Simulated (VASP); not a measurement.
A slab of Si (6 atoms) lies on a slab of CoSi2 (9 atoms), which is strained to the upper slab's lattice; vacuum lies outside, and all atoms relax. 3 lateral placings were started. The work of adhesion counts from the two slabs relaxed apart in the same cell; bare or polar faces keep loose bonds or charge there, which raises it. Calculation: PBE GGA, VASP's PBE PAW potentials (set 64) (plane waves; VASP). Numerical set-up: PREC = Normal, LREAL = Auto, 350 eV cut-off, 7×7×1 Γ-centred mesh, first-order Methfessel-Paxton smearing of 0.10 eV, potentials Si Co.

The placing of lowest energy ends as:

```xyz
15
Lattice="3.8403 0.0000 0.0000 -1.9201 3.3258 0.0000 0.0000 0.0000 31.9916" Properties=species:S:1:pos:R:3 pbc="T T T"
Si     0.0000     2.2172     7.7710
Si     1.9202     1.1086    10.7008
Si     3.8403     0.0000     9.2080
Si     0.0000     0.0000    13.8113
Si     0.0000     2.2172    12.2903
Si     1.9202     1.1086    15.1890
Si     0.0000     0.0000    18.0035
Si     0.0000     2.2172    17.0915
Si     1.9202     1.1086    21.1580
Si     0.0000     0.0000    20.3678
Si     0.0000     2.2172    24.2603
Si     1.9202     1.1086    23.5531
Co     1.9202     1.1086     8.4069
Co     3.8403     0.0000    11.5393
Co     0.0000     2.2172    14.7477
```
Starting moments (μB, in the order of the record's atoms Si Si Si Si Si Si Si Si Si Si Si Si Co Co Co): 0.0 0.0 0.0 0.0 0.0 0.0 0.0 0.0 0.0 0.0 0.0 0.0 1.7 1.7 1.7.

### Question
Give the work of adhesion of this placing, and how much the placing matters.

### Answer
2.53 J/m²; the other placings bind by up to 1.54 J/m² less. This is a chemically bonded contact.
```tsv
placing	work of adhesion (J/m²)	distance between the slabs (Å)	work function on the Si side (eV)	on the CoSi2 side (eV)
1	0.99	2.07	4.62	5.18
2	2.53	1.90	4.56	5.21
3	2.19	2.38	4.61	5.08
```

Runs of the series that failed, ran out of time, didn't relax or are held back are left out.
